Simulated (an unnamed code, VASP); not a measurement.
## PtC: VASP beside the unnamed code

Aim: how closely do two programs agree when they are given the same cell, functional and k mesh? The cell is generated by rule, not measured, and may not be a known phase. The cell is taken from a series of runs on this material, whose earlier steps may have relaxed, scaled, displaced or heated it; both programs get it as it stands.

Method: plane waves, with VASP 6.6.1 beside it; LDA, in the unnamed code.

The structure was built from a prototype and need not be the compound's stable phase.

**1. The starting structure**

It takes space group Pmn2_1 (No. 31, orthorhombic). The conventional cell has a = 3.159 Å, b = 5.471 Å, c = 5.778 Å, α = 90.00°, β = 90.00°, γ = 90.00°. Nearest to Pt lie 4 C at 1.99 to 2.05 Å. Nearest to Pt lie 4 C at 1.99 to 2.11 Å. Nearest to C lie 4 Pt at 1.99 to 2.05 Å. Nearest to C lie 4 Pt at 2.00 to 2.11 Å. Farther neighbours are not listed.

As a file:

```cif
data_structure
_symmetry_space_group_name_H-M 'P 1'
_symmetry_Int_Tables_number 1
_cell_length_a 3.1587
_cell_length_b 5.4710
_cell_length_c 5.7777
_cell_angle_alpha 90.000
_cell_angle_beta 90.000
_cell_angle_gamma 90.000
_cell_volume 99.85
loop_
_atom_site_label
_atom_site_type_symbol
_atom_site_fract_x
_atom_site_fract_y
_atom_site_fract_z
_atom_site_occupancy
Pt1 Pt 0.00000 0.32401 0.99894 1
Pt2 Pt 0.50000 0.84265 0.01584 1
Pt3 Pt 0.50000 0.17599 0.49894 1
Pt4 Pt 0.00000 0.65735 0.51584 1
C5 C 0.00000 0.33679 0.35416 1
C6 C 0.50000 0.82988 0.38107 1
C7 C 0.50000 0.16321 0.85416 1
C8 C 0.00000 0.67012 0.88107 1
```

**2. The unnamed code: single point, LDA, pair 1**

The unnamed code runs on its default PAW (the set named soft_2) files.

With cell and atoms fixed, the geometry can't cause a difference; cores, projectors, grids and the points listed under the comparison can.

Input file input.yaml:

```yaml
crystal:
  lattice:
    - [3.1586945863, 0.0, 0.0]
    - [0.0, 5.471019509, 0.0]
    - [0.0, 0.0, 5.7777226681]
  atoms:
    - { symbol: Pt, position: [0.0, 0.3240146843, -0.0010633819] }
    - { symbol: Pt, position: [0.5, 0.8426519824, 0.0158377305] }
    - { symbol: Pt, position: [0.5, 0.1759853157, 0.4989366181] }
    - { symbol: Pt, position: [0.0, 0.6573480176, 0.5158377305] }
    - { symbol: C, position: [0.0, 0.3367909164, 0.3541591911] }
    - { symbol: C, position: [0.5, 0.8298757503, 0.3810664603] }
    - { symbol: C, position: [0.5, 0.1632090836, 0.8541591911] }
    - { symbol: C, position: [0.0, 0.6701242497, 0.8810664603] }
kpoints:
  mp_grid: { grid: [10, 6, 6] }
hamiltonian:
  xc: lda
scf:
  occupations: { method: methfessel_paxton, width: 0.15 }
output:
  forces: true
  stress: true
  eigenvalues: true
```

On the command line:

```console
> dft run input.yaml --threads 4 --pin off --max-ram 7168MiB --backend cpu --events-out ev --progress --plain --runs-dir out
```

Numbers of over 12 decimals in the logs are rounded to 6 here.

What it wrote:

```text
Engine: dft, aarch64-unknown-linux-gnu
Pseudopotentials: kind: paw
Pseudopotential: Pt, paw, valence charge 18, recommended cutoff 420 eV (normal), Pt.paw
Pseudopotential: C, paw, valence charge 4, recommended cutoff 420 eV (normal), C.paw
Functional definition: SPW92
  exchange = slater_x
  correlation = pw_c
Crystal: 8 atoms, lattice volume = 99.846 Å³
Basis set: ecut = 420 eV, 1927 PW (Γ)
Bands: 53, of which v1, the nominal top of the filled ones, is band 44 counted from 1 (43 counted from 0)
Symmetry: 4 space group operations
Space group: Pmn21 (ITA 31), of the structure as read, at distance tolerance 4.6e-5 Å
k-points: 96 of 360 (time reversal used)
Non-local potential: Pt, projectors of the file, l = 0: 3, l = 1: 2, l = 2: 2, l = 3: 1
Non-local potential: C, projectors of the file, l = 0: 2, l = 1: 2, l = 2: 1
PAW form: soft (Blöchl's): semilocal exchange-correlation on the pseudo side does not see the compensation charge
PAW frozen core: Pt, regenerated for the run's functional, and the local potential with it (the file was generated under x = pbe(κ = 0.804, μ = 0.219515), c = pbe(β = 0.066725))
PAW frozen core: C, regenerated for the run's functional, and the local potential with it (the file was generated under x = pbe(κ = 0.804, μ = 0.219515), c = pbe(β = 0.066725))
PAW one-centre angular grid: Pt, 590 points (default); XC on 64 Gauss nodes
PAW one-centre angular grid: C, 110 points (default); XC on 64 Gauss nodes
Initial density: superposition of atomic densities (neutral atoms: chi_scale 0, normalization atom), corrected by the library's trained network
Initial wavefunctions: pseudopotential atomic-orbital guess
Functional: x = slater, c = lda
SCF iter   1: F=—  HF=-49944.355522 eV  |F-HF|=—  |Δ(HF+E_count)|=         —  Δρ=1.12e-2  dr2=1.04e-1  ethr=1.77e-3  ⟨swp⟩=5.8  Hψ=18319  notcnv=0
preconditioner: auto → Kerker (q_TF=auto, 2.671 Å⁻¹)  [metal: Δε(μ)=0.020 eV  Ē_g=8.524 eV  σ=0.150 eV  W_gap=0.11  n_scr=38 (ndim 8)  ℏωp=27.8 eV  f_vac=0.001  D(μ)=2.62/eV (n_scr^D=12)]
SCF iter   2: F=—  HF=-49944.332659 eV  |F-HF|=—  |Δ(HF+E_count)|=   2.29e-2  S|Δr|=    0.00e0  Δρ=5.72e-3  dr2=2.81e-2  ethr=1.18e-4  ⟨swp⟩=1.1  Hψ=6042  notcnv=0
SCF iter   3: F=—  HF=-49944.324821 eV  |F-HF|=—  |Δ(HF+E_count)|=   7.84e-3  S|Δr|=    0.00e0  Δρ=9.52e-4  dr2=1.26e-3  ethr=3.19e-5  ⟨swp⟩=2.0  Hψ=7248  notcnv=0
SCF iter   4: F=—  HF=-49944.324531 eV  |F-HF|=—  |Δ(HF+E_count)|=   2.90e-4  S|Δr|=    0.00e0  Δρ=2.34e-4  dr2=7.28e-5  ethr=1.43e-6  ⟨swp⟩=2.2  Hψ=7257  notcnv=0
SCF iter   5: F=—  HF=-49944.324520 eV  |F-HF|=—  |Δ(HF+E_count)|=   1.09e-5  S|Δr|=    0.00e0  Δρ=5.48e-5  dr2=3.78e-6  ethr=8.27e-8  ⟨swp⟩=2.5  Hψ=7480  notcnv=0
SCF iter   6: F=—  HF=-49944.324520 eV  |F-HF|=—  |Δ(HF+E_count)|=   2.59e-7  S|Δr|=    0.00e0  Δρ=1.57e-5  dr2=3.04e-7  ethr=4.29e-9  ⟨swp⟩=2.4  Hψ=7561  notcnv=0
SCF iter   7: F=-49944.324520 eV  HF=-49944.324520 eV  |F-HF|=1.00e-8  |Δ(HF+E_count)|=   5.13e-8  S|Δr|=    0.00e0  Δρ=4.21e-6  dr2=2.62e-8  ethr=1.14e-10  ⟨swp⟩=8.9  Hψ=18518  notcnv=0
SCF 1 converged in 7 iterations: F = -49944.324520 eV  dr2 = 2.62e-8
  greatest PAW one-centre occupation: 1.000 electrons in one spin orbital (limit 2), on the Pt atom at site 2 (counted from 0), in its partial waves of l = 0
SCF converged after 7 iterations
Stability not checked: this state was not tested for a lower state beside it, because cold or Methfessel-Paxton smearing, or corrected tetrahedra, fill the levels in a way that the test cannot read (fill_not_monotonic; see scf.lower_state_search)
Free energy (F): -49944.324520 eV
Harris-Foulkes:  -49944.324520 eV  (|F-HF|=1.00e-8)
Internal energy: -49944.326520 eV  (E = F + TS)
E sigma→0 (E₀):  -49944.325020 eV
Entropy (-TS):   0.002000 eV (0.250 meV/atom)
Fermi energy:    16.988053 eV
--- Per-component energies (eV) ---
  E_band       = -943.138269
  E_kinetic    = 2896.780065
  E_local      = -8066.120136  (includes V_loc(G=0)·N_el)
  E_nonlocal   = 934.481636
  E_hartree    = 2972.736349
  E_xc         = -1230.456423
  E_vxc        = -1445.591291  (∫ρ·V_xc dr)
  E_paw        = -37074.477033  (= ΣΔE_a)
  E_vpaw       = -1208.164329  (= ΣTr[D̂ρ^β])
  E_aug_tail   = 0.000785  (compensation charges beyond the density's cutoff)
  E_ewald      = -10379.378569
  E_core_change = 2.106808  (= ΣΔE_core)
  E_smearing   = 0.002000  (= −TS)
  E_closure    = 0.000000  (closes the sum)
  Σ components = -49944.324520   (vs F -49944.324520, Δ=0.00e0)
--- Forces (eV/Å), atoms counted from 1 ---
  atom   1  Pt     0.00000000     0.01824163    -0.09139847
  atom   2  Pt     0.00000000     0.08507707    -0.00066052
  atom   3  Pt     0.00000000    -0.01824163    -0.09139847
  atom   4  Pt     0.00000000    -0.08507707    -0.00066052
  atom   5  C     -0.00000000     0.06242725     0.03624702
  atom   6  C      0.00000000     0.00059926     0.05577680
  atom   7  C      0.00000000    -0.06242725     0.03624702
  atom   8  C      0.00000000    -0.00059926     0.05577680
  max |Σ_I F_I| component: 7.04e-5 eV/Å
--- Stress (GPa, compression-positive) ---
       -0.448340       0.000000       0.000000
        0.000000       0.272979       0.000000
        0.000000       0.000000      -1.309916
  P = ⅓ Tr σ = -0.4951 GPa (-4.951 kbar)
--- Band table (eV; the first three rows and the last of 96) ---
  k-point 0: bands = [... 40 lower, 14.4599, 14.6052, 15.2855, 15.8831, 16.9752, 18.8433, 19.7343, 19.7529, ... 5 higher]
  k-point 1: bands = [... 40 lower, 14.6013, 14.7096, 15.1853, 16.1697, 17.2356, 18.6781, 19.5965, 19.8503, ... 5 higher]
  k-point 2: bands = [... 40 lower, 14.6622, 14.9164, 16.0774, 16.7762, 17.8801, 18.1699, 18.9418, 19.3923, ... 5 higher]
  k-point 95: bands = [... 40 lower, 14.7753, 14.7753, 14.7876, 14.7876, 17.3528, 17.3528, 17.5057, 17.5057, ... 5 higher]
```

Wall time 18 s (4 threads of Arm Neoverse N1, shared host); peak memory 0.6 GiB.

The run ends at a pressure of -0.50 GPa, with forces up to 0.093 eV/Å.

**3. VASP: single point, LDA, pair 1**

The same cell, functional (in two slightly different forms), mesh and smearing now go to VASP, with its own data sets.

Lines of VASP's logs that name or quote its potential files are left out.

Input file INCAR:

```
SYSTEM = PtC
PREC = Accurate
ENCUT = 600
EDIFF = 1E-06
NELM = 120
ISMEAR = 1
SIGMA = 0.15
LREAL = .FALSE.
ALGO = Normal
GGA = PW92
NBANDS = 36
LASPH = .TRUE.
LORBIT = 11
LWAVE = .FALSE.
LCHARG = .FALSE.
ISIF = 2
GGA_COMPAT = .FALSE.
KPAR = 2
```

Input file POSCAR:

```
PtC
1.0
    3.1586945863      0.0000000000      0.0000000000
    0.0000000000      5.4710195090      0.0000000000
    0.0000000000      0.0000000000      5.7777226681
Pt C
4 4
Direct
    0.0000000000      0.3240146843      0.9989366181
    0.5000000000      0.8426519824      0.0158377305
    0.5000000000      0.1759853157      0.4989366181
    0.0000000000      0.6573480176      0.5158377305
    0.0000000000      0.3367909164      0.3541591911
    0.5000000000      0.8298757503      0.3810664603
    0.5000000000      0.1632090836      0.8541591911
    0.0000000000      0.6701242497      0.8810664603
```

Input file KPOINTS:

```
Automatic mesh
0
Gamma
10 6 6
0 0 0
```

Potentials, in the order of the species: Pt and C (LDA family, release 64).

On the command line:

```console
> mpirun -np 2 vasp_std
```

What it wrote:

```text
[banner, memory and clock lines left out]
running    2 mpi-ranks, on    1 nodes
 distrk:  each k-point on    1 cores,    2 groups
 distr:  one band on    1 cores,    1 groups

 POSCAR found type information on POSCAR PtC
 POSCAR found :  2 types and       8 ions
|                                                                             |
|               ----> ADVICE to this user running VASP <----                  |
|                                                                             |
|     You enforced a specific xc type in the INCAR file but a different       |
|     [... a line on the potential file left out ...]
|     I HOPE YOU KNOW WHAT YOU ARE DOING!                                     |
|                                                                             |

 LDA part: xc-table for (Slater(with rela. corr.)+PW92), standard interpolation
 POSCAR, INCAR and KPOINTS ok, starting setup
 FFT: planning ... GRIDC
 FFT: planning ... GRID_SOFT
 FFT: planning ... GRID
 WAVECAR not read
 entering main loop
       N       E                     dE             d eps       ncg     rms          rms(c)
DAV:   1     0.345088836387E+03    0.34509E+03   -0.31119E+04  6912   0.167E+03
DAV:   2    -0.493460178759E+02   -0.39443E+03   -0.37955E+03  7928   0.335E+02
DAV:   3    -0.714069151608E+02   -0.22061E+02   -0.21475E+02  7944   0.739E+01
DAV:   4    -0.719594943333E+02   -0.55258E+00   -0.54913E+00  8216   0.123E+01
DAV:   5    -0.719696074845E+02   -0.10113E-01   -0.10107E-01  8132   0.164E+00    0.467E+01
DAV:   6    -0.639825596404E+02    0.79870E+01   -0.50455E+01  7992   0.436E+01    0.178E+01
DAV:   7    -0.630103443826E+02    0.97222E+00   -0.77523E+00  7172   0.190E+01    0.116E+01
DAV:   8    -0.629530121979E+02    0.57332E-01   -0.14094E+00  7312   0.791E+00    0.431E+00
DAV:   9    -0.628524238530E+02    0.10059E+00   -0.50383E-01  7352   0.558E+00    0.125E+00
DAV:  10    -0.628413044044E+02    0.11119E-01   -0.57926E-02  7376   0.158E+00    0.387E-01
DAV:  11    -0.628414567804E+02   -0.15238E-03   -0.46914E-03  7920   0.375E-01    0.279E-01
DAV:  12    -0.628414707991E+02   -0.14019E-04   -0.50195E-04  7624   0.168E-01    0.121E-01
DAV:  13    -0.628414125585E+02    0.58241E-04   -0.22612E-04  7732   0.115E-01    0.157E-02
DAV:  14    -0.628414127647E+02   -0.20625E-06   -0.15438E-05  7860   0.229E-02    0.544E-03
DAV:  15    -0.628414124214E+02    0.34335E-06   -0.81424E-07  3824   0.531E-03
   1 F= -.62841412E+02 E0= -.62842063E+02  d E =0.195210E-02
```

Parts of OUTCAR (step 3):

```text
ion  position               nearest neighbor table
   1  0.000  0.324  0.999-   7 1.99   7 1.99   8 2.01   5 2.05   2 3.07   2 3.07   2 3.25   2 3.25
                             4 3.33   3 3.39   3 3.39   3 3.39   3 3.39
   2  0.500  0.843  0.016-   7 1.99   8 2.00   8 2.00   6 2.11   1 3.07   1 3.07   1 3.25   1 3.25
                             3 3.33   4 3.44   4 3.44   4 3.44   4 3.44
   3  0.500  0.176  0.499-   5 1.99   5 1.99   6 2.01   7 2.05   4 3.07   4 3.07   4 3.25   4 3.25
                             2 3.33   1 3.39   1 3.39   1 3.39   1 3.39
   4  0.000  0.657  0.516-   5 1.99   6 2.00   6 2.00   8 2.11   3 3.07   3 3.07   3 3.25   3 3.25
                             1 3.33   2 3.44   2 3.44   2 3.44   2 3.44
   5  0.000  0.337  0.354-   4 1.99   3 1.99   3 1.99   1 2.05
   6  0.500  0.830  0.381-   4 2.00   4 2.00   3 2.01   2 2.11
   7  0.500  0.163  0.854-   2 1.99   1 1.99   1 1.99   3 2.05
   8  0.000  0.670  0.881-   2 2.00   2 2.00   1 2.01   4 2.11

  LATTYP: Found a simple orthorhombic cell.
 ALAT       =     3.1586945863
 B/A-ratio  =     1.7320508075
 C/A-ratio  =     1.8291488810

 Subroutine GETGRP returns: Found  4 space group operations
 (whereof  2 operations were pure point group operations)

The static configuration has the point symmetry C_1h.
 The point group associated with its full space group is C_2v.

 Found     96 irreducible k-points:

   k-points           NKPTS =     96   k-points in BZ     NKDIM =     96   number of bands    NBANDS=     36

   dimension x,y,z NGX =    28 NGY =   48 NGZ =   48
   dimension x,y,z NGXF=    56 NGYF=   96 NGZF=   96

   ENCUT  =  600.0 eV  44.10 Ry    6.64 a.u.   6.31 10.93 11.54*2*pi/ulx,y,z

   NELECT =      56.0000    total number of electrons

 k-points in reciprocal lattice and weights: Automatic mesh
   0.00000000  0.00000000  0.00000000       0.003
   0.10000000  0.00000000  0.00000000       0.006
   0.20000000  0.00000000  0.00000000       0.006
   0.30000000  0.00000000  0.00000000       0.006
   0.40000000  0.00000000  0.00000000       0.006
   0.50000000  0.00000000  0.00000000       0.003
   0.00000000  0.16666667  0.00000000       0.006
   0.10000000  0.16666667  0.00000000       0.011
   0.20000000  0.16666667  0.00000000       0.011
[...]
0.40000000  0.50000000  0.50000000       0.006
   0.50000000  0.50000000  0.50000000       0.003

 average (electrostatic) potential at core
       1 -66.6395       2 -66.5281       3 -66.6395       4 -66.5281       5 -51.5996
       6 -51.4129       7 -51.5996       8 -51.4129

 E-fermi :   9.0769

 k-point     1 :       0.0000    0.0000    0.0000
  band No.  band energies     occupation
    ...
     25       6.5527      2.00000
     26       6.6877      2.00000
     27       7.3708      2.00000
     28       7.9757      2.00000
     29       9.0576      1.21606
     30      10.9312     -0.00000
     31      11.8117     -0.00000
     32      11.8489     -0.00000
     33      11.9322     -0.00000
     34      12.1607      0.00000
    ...

 k-point     2 :       0.1000    0.0000    0.0000
  band No.  band energies     occupation
    ...
     24       6.3453      2.00000
     25       6.4954      2.00000
     26       7.0387      2.00000
     27       7.2675      2.00000
     28       8.0608      2.00000
     29       9.3069     -0.05229
     30      10.6971     -0.00000
     31      11.5270     -0.00000
     32      11.7842     -0.00000
     33      12.0438     -0.00000
    ...

 k-point     3 :       0.2000    0.0000    0.0000
  band No.  band energies     occupation
    ...
     24       6.0042      2.00000
     25       6.4182      2.00000
     26       6.9812      2.00000
     27       8.3277      2.00000
     28       8.4790      2.00000
     29       9.5812     -0.00002
     30      10.1640     -0.00000
     31      10.7921     -0.00000
     32      11.3184     -0.00000
     33      11.5853     -0.00000
    ...

  Total        0.2948783      0.7218590     -0.3513757      0.0000000      0.0000000      0.0000000
  in kB        4.7317395     11.5832484     -5.6383197      0.0000000      0.0000000      0.0000000
  external PRESSURE =       3.5588894 kB  Pullay stress =       0.0000000 kB

  energy-cutoff  :      600.00
  volume of cell :       99.85
      direct lattice vectors                 reciprocal lattice vectors
     3.158694586  0.000000000  0.000000000     0.316586480  0.000000000  0.000000000
     0.000000000  5.471019509  0.000000000     0.000000000  0.182781289  0.000000000
     0.000000000  0.000000000  5.777722668     0.000000000  0.000000000  0.173078574

 POSITION                                       TOTAL-FORCE (eV/Angst)
 -----------------------------------------------------------------------------------
      0.00000      1.77269      5.77158         0.000000      0.028409     -0.061612
      1.57935      4.61017      0.09151         0.000000      0.078956      0.046088
      1.57935      0.96282      2.88272         0.000000     -0.028409     -0.061612
      0.00000      3.59636      2.98037         0.000000     -0.078956      0.046088
      0.00000      1.84259      2.04623         0.000000      0.059215     -0.007082
      1.57935      4.54027      2.20170         0.000000      0.007612      0.022605
      1.57935      0.89292      4.93509         0.000000     -0.059215     -0.007082
      0.00000      3.66626      5.09056         0.000000     -0.007612      0.022605
 -----------------------------------------------------------------------------------
    total drift:                                0.000000      0.000000      0.001024

  FREE ENERGIE OF THE ION-ELECTRON SYSTEM (eV)
  ---------------------------------------------------
  free  energy   TOTEN  =       -62.8414124214 eV

  energy  without entropy=      -62.8433645171  energy(sigma->0) =      -62.84206312

 total charge
# of ion       s       p       d       tot
------------------------------------------
    1        0.815   0.799   8.101   9.716
    2        0.807   0.780   8.096   9.683
    3        0.815   0.799   8.101   9.716
    4        0.807   0.780   8.096   9.683
    5        0.880   1.437   0.000   2.316
    6        0.872   1.424   0.000   2.296
    7        0.880   1.437   0.000   2.316
    8        0.872   1.424   0.000   2.296
--------------------------------------------------
tot          6.748   8.878  32.395  48.021

[... 3 further parts left out ...]
```

The run ends at a pressure of 0.36 GPa, with forces up to 0.091 eV/Å.

**4. Differences**

Known differences besides the potentials themselves: the data sets hold 88 valence electrons in the unnamed code (on its default PAW (the set named soft_2) files) and 56 in VASP; the cutoff is 420 eV in the unnamed code and 600 eV in VASP; VASP's log shows a relativistic correction to its local exchange, the unnamed code's none. Total energies have different zeros and are not compared.

The two programs side by side:

```
      quantity  unnamed  VASP  difference
pressure (GPa)   -0.50  0.36       -0.85
```

Forces (eV/Å; atoms numbered as in POSCAR):

```
atom        unnamed x, y, z           VASP x, y, z
 Pt1   0.000, 0.018, -0.091   0.000, 0.028, -0.062
 Pt2   0.000, 0.085, -0.001    0.000, 0.079, 0.046
 Pt3  0.000, -0.018, -0.091  0.000, -0.028, -0.062
 Pt4  0.000, -0.085, -0.001   0.000, -0.079, 0.046
  C5    0.000, 0.062, 0.036   0.000, 0.059, -0.007
  C6    0.000, 0.001, 0.056    0.000, 0.008, 0.023
  C7   0.000, -0.062, 0.036  0.000, -0.059, -0.007
  C8   0.000, -0.001, 0.056   0.000, -0.008, 0.023
```

The forces differ by 23 meV/Å r.m.s., which is 60.5 % of the r.m.s. force of 0.038 eV/Å (both taken over all components).

**5. Further runs**

Further runs change the set-up of one program: the unnamed code's method, potentials or start, or VASP's data sets, cutoff or form of LDA. The table gives the unnamed code less VASP for each quantity, since a change that brings one quantity closer may part another.

```
                                   run  r.m.s. force difference (meV/Å)  pressure (GPa)
                              as above                               23           -0.85
VASP with the data sets Pt_sv_GW and C                              9.1          -0.062
```

(Continued in part 2 of 2.)

[Lines on the potential files, build, host, timing and source positions are cut from VASP's logs without a mark.]

[Logs are printed without paths, hosts, clocks, repeated set-up lines and the standing remarks that a program may print on its own settings, such as how far it seeks lower states.]

[Hosts, paths, dates, database ids (printed as entryN), source tags and the programs' standing remarks are cut or masked in the printed files.]

[VASP runs that did not converge can be left out without a line of their own.]
